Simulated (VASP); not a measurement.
Level of theory: PBE GGA with D3 dispersion (Becke-Johnson damping), VASP's PBE PAW potentials (set 64) (plane waves; VASP).

Input for VASP

### INCAR
```
SYSTEM  =  MoS2 bilayer
PREC  =  Accurate; ENCUT  =  400; LREAL  =  F
LASPH  =  T
EDIFF  =  1E-6; NELM  =  100; ALGO  =  Normal
LMAXMIX  =  4
ISMEAR  =  0; SIGMA  =  0.05
GGA  =  PE; IVDW  =  12
IBRION  =  2; NSW  =  60; ISIF  =  4
EDIFFG  =  -0.02
LWAVE  =  F; LCHARG  =  F
```

POSCAR:
```
MoS2 bilayer
1
    3.1550710741     0.0000000000     0.0000000000
   -1.5775355371     2.7323714502     0.0000000000
    0.0000000000     0.0000000000    25.4025831889
Mo S
2 4
Direct
  0.6666670000   0.3333330000   0.3786419495
  0.3333330000   0.6666670000   0.6213580505
  0.3333330000   0.6666670000   0.4403117288
  0.3333330000   0.6666670000   0.3170111130
  0.6666670000   0.3333330000   0.6829888870
  0.6666670000   0.3333330000   0.5596882712
```

### KPOINTS
```
K-points
0
Gamma
 7 7 1
```

POTCAR, in this order: Mo_sv S (PBE.64 set). Program: vasp_std.

What VASP printed:

File OSZICAR:
```
...
DAV:   9    -0.436369615759E+02   -0.12828E-04   -0.13614E-06   422   0.400E-03    0.154E-03
DAV:  10    -0.436369708715E+02   -0.92956E-05   -0.82275E-07   407   0.259E-03    0.992E-04
DAV:  11    -0.436369810974E+02   -0.10226E-04   -0.20509E-06   414   0.311E-03    0.133E-03
DAV:  12    -0.436369821547E+02   -0.10572E-05   -0.10928E-07   354   0.111E-03    0.923E-04
DAV:  13    -0.436369836471E+02   -0.14924E-05   -0.29782E-07   369   0.109E-03    0.347E-04
DAV:  14    -0.436369840329E+02   -0.38576E-06   -0.62449E-08   325   0.666E-04
   6 F= -.45866975E+02 E0= -.45866975E+02  d E =-.567132E-03
       N       E                     dE             d eps       ncg     rms          rms(c)
DAV:   1    -0.436364343407E+02    0.54931E-03   -0.26394E-02   503   0.121E+00    0.607E-02
DAV:   2    -0.436365153429E+02   -0.81002E-04   -0.10915E-03   599   0.210E-01    0.327E-02
DAV:   3    -0.436365064906E+02    0.88522E-05   -0.38485E-05   599   0.408E-02    0.191E-02
DAV:   4    -0.436365054633E+02    0.10273E-05   -0.97585E-06   576   0.159E-02    0.113E-02
DAV:   5    -0.436365051877E+02    0.27563E-06   -0.13889E-06   318   0.845E-03
   7 F= -.45867072E+02 E0= -.45867072E+02  d E =-.974336E-04
       N       E                     dE             d eps       ncg     rms          rms(c)
DAV:   1    -0.436343771694E+02    0.21283E-02   -0.23730E-01   496   0.362E+00    0.181E-01
DAV:   2    -0.436351157727E+02   -0.73860E-03   -0.98823E-03   599   0.633E-01    0.100E-01
DAV:   3    -0.436350349665E+02    0.80806E-04   -0.34283E-04   599   0.122E-01    0.593E-02
DAV:   4    -0.436350237353E+02    0.11231E-04   -0.88986E-05   640   0.482E-02    0.352E-02
DAV:   5    -0.436350206464E+02    0.30889E-05   -0.14288E-05   613   0.254E-02    0.250E-02
DAV:   6    -0.436350197987E+02    0.84769E-06   -0.40947E-06   536   0.117E-02
   8 F= -.45867319E+02 E0= -.45867319E+02  d E =-.343769E-03
       N       E                     dE             d eps       ncg     rms          rms(c)
DAV:   1    -0.436292613700E+02    0.57593E-02   -0.94890E-01   496   0.724E+00    0.367E-01
DAV:   2    -0.436322281967E+02   -0.29668E-02   -0.39671E-02   600   0.127E+00    0.199E-01
DAV:   3    -0.436318941511E+02    0.33405E-03   -0.14529E-03   607   0.245E-01    0.118E-01
DAV:   4    -0.436318548898E+02    0.39261E-04   -0.32838E-04   626   0.946E-02    0.709E-02
DAV:   5    -0.436318389612E+02    0.15929E-04   -0.59934E-05   628   0.506E-02    0.490E-02
DAV:   6    -0.436318355979E+02    0.33632E-05   -0.14884E-05   633   0.221E-02    0.268E-02
DAV:   7    -0.436318345906E+02    0.10074E-05   -0.10954E-05   593   0.173E-02    0.105E-02
DAV:   8    -0.436318360229E+02   -0.14323E-05   -0.22088E-06   446   0.827E-03    0.579E-03
DAV:   9    -0.436318369181E+02   -0.89526E-06   -0.23659E-07   332   0.335E-03
   9 F= -.45867609E+02 E0= -.45867609E+02  d E =-.634201E-03
       N       E                     dE             d eps       ncg     rms          rms(c)
DAV:   1    -0.436142350227E+02    0.17601E-01   -0.37952E+00   496   0.145E+01    0.746E-01
DAV:   2    -0.436262629813E+02   -0.12028E-01   -0.15964E-01   600   0.254E+00    0.395E-01
DAV:   3    -0.436248539241E+02    0.14091E-02   -0.60390E-03   600   0.495E-01    0.238E-01
DAV:   4    -0.436246900571E+02    0.16387E-03   -0.13104E-03   640   0.189E-01    0.142E-01
DAV:   5    -0.436246230072E+02    0.67050E-04   -0.24504E-04   628   0.102E-01    0.967E-02
DAV:   6    -0.436246093388E+02    0.13668E-04   -0.57474E-05   640   0.436E-02    0.521E-02
DAV:   7    -0.436246044844E+02    0.48544E-05   -0.42755E-05   690   0.343E-02    0.202E-02
DAV:   8    -0.436246078647E+02   -0.33802E-05   -0.85314E-06   523   0.150E-02    0.107E-02
DAV:   9    -0.436246099948E+02   -0.21301E-05   -0.90758E-07   403   0.615E-03    0.680E-03
DAV:  10    -0.436246150650E+02   -0.50702E-05   -0.17842E-06   410   0.441E-03    0.234E-03
DAV:  11    -0.436246158940E+02   -0.82904E-06   -0.14473E-07   325   0.255E-03
  10 F= -.45867380E+02 E0= -.45867380E+02  d E =-.405041E-03
       N       E                     dE             d eps       ncg     rms          rms(c)
DAV:   1    -0.436246623932E+02   -0.47328E-04   -0.18459E+00   496   0.101E+01    0.511E-01
DAV:   2    -0.436305288461E+02   -0.58665E-02   -0.78291E-02   600   0.178E+00    0.271E-01
DAV:   3    -0.436298588441E+02    0.67000E-03   -0.29022E-03   600   0.348E-01    0.162E-01
DAV:   4    -0.436297883234E+02    0.70521E-04   -0.63855E-04   633   0.131E-01    0.958E-02
DAV:   5    -0.436297623006E+02    0.26023E-04   -0.11111E-04   614   0.678E-02    0.672E-02
DAV:   6    -0.436297553102E+02    0.69903E-05   -0.31581E-05   656   0.318E-02    0.365E-02
DAV:   7    -0.436297541691E+02    0.11411E-05   -0.20570E-05   618   0.239E-02    0.150E-02
DAV:   8    -0.436297597208E+02   -0.55516E-05   -0.45159E-06   523   0.114E-02    0.788E-03
DAV:   9    -0.436297624358E+02   -0.27150E-05   -0.55027E-07   382   0.489E-03    0.512E-03
DAV:  10    -0.436297683793E+02   -0.59435E-05   -0.11229E-06   392   0.349E-03    0.208E-03
DAV:  11    -0.436297684987E+02   -0.11941E-06   -0.83021E-08   304   0.170E-03
  11 F= -.45867655E+02 E0= -.45867655E+02  d E =-.680534E-03
       N       E                     dE             d eps       ncg     rms          rms(c)
DAV:   1    -0.436292653349E+02    0.50304E-03   -0.21203E-02   496   0.107E+00    0.563E-02
DAV:   2    -0.436293411794E+02   -0.75844E-04   -0.89118E-04   615   0.188E-01    0.287E-02
DAV:   3    -0.436293351270E+02    0.60524E-05   -0.30484E-05   647   0.356E-02    0.171E-02
DAV:   4    -0.436293352824E+02   -0.15532E-06   -0.60663E-06   539   0.134E-02
  12 F= -.45867761E+02 E0= -.45867761E+02  d E =-.105598E-03
       N       E                     dE             d eps       ncg     rms          rms(c)
DAV:   1    -0.436273759302E+02    0.19592E-02   -0.19114E-01   496   0.323E+00    0.168E-01
DAV:   2    -0.436280569937E+02   -0.68106E-03   -0.79655E-03   608   0.564E-01    0.865E-02
DAV:   3    -0.436279997133E+02    0.57280E-04   -0.25267E-04   647   0.104E-01    0.538E-02
DAV:   4    -0.436279970174E+02    0.26959E-05   -0.56949E-05   603   0.415E-02    0.317E-02
DAV:   5    -0.436279977549E+02   -0.73757E-06   -0.85753E-06   627   0.193E-02
  13 F= -.45868042E+02 E0= -.45868042E+02  d E =-.386861E-03
       N       E                     dE             d eps       ncg     rms          rms(c)
DAV:   1    -0.436227337144E+02    0.52633E-02   -0.76365E-01   496   0.645E+00    0.342E-01
DAV:   2    -0.436254591766E+02   -0.27255E-02   -0.31784E-02   608   0.113E+00    0.171E-01
DAV:   3    -0.436252281500E+02    0.23103E-03   -0.10165E-03   640   0.208E-01    0.106E-01
DAV:   4    -0.436252147387E+02    0.13411E-04   -0.22520E-04   618   0.829E-02    0.621E-02
DAV:   5    -0.436252162077E+02   -0.14690E-05   -0.32682E-05   620   0.377E-02    0.365E-02
DAV:   6    -0.436252169706E+02   -0.76291E-06   -0.66036E-06   656   0.151E-02
  14 F= -.45868509E+02 E0= -.45868509E+02  d E =-.853357E-03
       N       E                     dE             d eps       ncg     rms          rms(c)
DAV:   1    -0.436092714531E+02    0.15945E-01   -0.30543E+00   496   0.129E+01    0.711E-01
DAV:   2    -0.436202386790E+02   -0.10967E-01   -0.12803E-01   608   0.226E+00    0.342E-01
DAV:   3    -0.436192962941E+02    0.94238E-03   -0.42308E-03   640   0.420E-01    0.211E-01
DAV:   4    -0.436192381413E+02    0.58153E-04   -0.89168E-04   618   0.165E-01    0.123E-01
DAV:   5    -0.436192346221E+02    0.35192E-05   -0.12824E-04   620   0.751E-02    0.728E-02
DAV:   6    -0.436192361085E+02   -0.14864E-05   -0.25468E-05   688   0.296E-02    0.303E-02
DAV:   7    -0.436192368697E+02   -0.76114E-06   -0.18452E-05   602   0.222E-02    0.102E-02
DAV:   8    -0.436192371781E+02   -0.30842E-06   -0.34917E-06   530   0.109E-02
  15 F= -.45869063E+02 E0= -.45869063E+02  d E =-.140781E-02
```

File OUTCAR:
```
------------------------ aborting loop because EDIFF is reached ----------------------------------------
 Edisp (eV)   -2.24983
  FORCE on cell =-STRESS in cart. coord.  units (eV):
  Direction    XX          YY          ZZ          XY          YZ          ZX
  --------------------------------------------------------------------------------------
  Total      -0.43936    -0.43936    -0.38804     0.00000     0.00000    -0.00000
  in kB      -3.21441    -3.21441    -2.83898     0.00000     0.00000    -0.00000
  external pressure =       -3.09 kB  Pullay stress =        0.00 kB
  volume of cell :      218.99
      direct lattice vectors                 reciprocal lattice vectors
     3.154394133  0.000000000 -0.000000000     0.317018089  0.183030486  0.000000000
    -1.577197067  2.731785352  0.000000000    -0.000000000  0.366060972 -0.000000000
    -0.000000000  0.000000000 25.413485881     0.000000000 -0.000000000  0.039349187
 POSITION                                       TOTAL-FORCE (eV/Angst)
 -----------------------------------------------------------------------------------
      1.57720      0.91059      9.67500         0.000000     -0.000000      0.001723
     -0.00000      1.82119     15.73849        -0.000000      0.000000     -0.001723
     -0.00000      1.82119     11.24073         0.000000     -0.000000     -0.019516
     -0.00000      1.82119      8.10783        -0.000000     -0.000000      0.019087
      1.57720      0.91059     17.30566        -0.000000      0.000000     -0.019087
      1.57720      0.91059     14.17275        -0.000000      0.000000      0.019516
 -----------------------------------------------------------------------------------
    total drift:                               -0.000000      0.000000      0.000000
  FREE ENERGIE OF THE ION-ELECTRON SYSTEM (eV)
  ---------------------------------------------------
  free  energy   TOTEN  =       -45.8690632526 eV

  energy  without entropy=      -45.8690632526  energy(sigma->0) =      -45.86906325

 reached required accuracy - stopping structural energy minimisation
```
(Selected blocks of OUTCAR.)

**CONTCAR**
```
MoS2 bilayer
   1.00000000000000
     3.1543941332052001    0.0000000000172562   -0.0000000000000000
    -1.5771970666376438    2.7317853521027438    0.0000000000000000
    -0.0000000000000000    0.0000000000000000   25.4134858807450392
  Mo              S
     2     4
Direct
     0.6666669999999968    0.3333330000000032    0.3807033924033079
     0.3333330000000032    0.6666669999999968    0.6192966075966923
     0.3333330000000032    0.6666669999999968    0.4423137650356235
     0.3333330000000032    0.6666669999999968    0.3190365245821837
     0.6666669999999968    0.3333330000000032    0.6809634754178163
     0.6666669999999968    0.3333330000000032    0.5576862349643763
```

The cell holds a wide vacuum, so values per volume refer to the whole cell.

The cell is a sheet with vacuum, built from a generated structure.
